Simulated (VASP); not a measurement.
Here is the system:

```xyz
1
Lattice="0.0000 1.8936 1.8936 1.8936 0.0000 1.8936 1.8936 1.8936 0.0000" Properties=species:S:1:pos:R:3 pbc="T T T"
Ru     0.0000     0.0000     0.0000
```

The numbers are results of r2SCAN meta-GGA, VASP's PBE PAW potentials (set 64) (plane waves; VASP 6.6.1), not measurements. Run with 400 eV cut-off, 18×18×18 Γ-centred mesh, tetrahedra with Blöchl corrections, potentials Ru_pv.

**Question.** Give the energies of bands 4 to 9 at the high-symmetry points, in eV from the Fermi level.

**Answer.** 
```tsv
band	Γ	X	U	L	W
4	-8.25	-6.67	-5.71	-6.34	-5.13
5	-2.67	-6.18	-4.77	-2.81	-3.60
6	-2.67	1.76	-1.54	-2.81	-3.60
7	-2.67	2.36	0.17	1.09	-0.51
8	-0.13	2.36	1.58	1.82	2.37
9	-0.13	3.84	8.54	1.82	8.54
```

It has no gap at this level: it comes out as a metal or semimetal.

The structure comes from a computed database's Ru entry (Fm-3m); how it stands against other phases isn't given here. It was relaxed first.
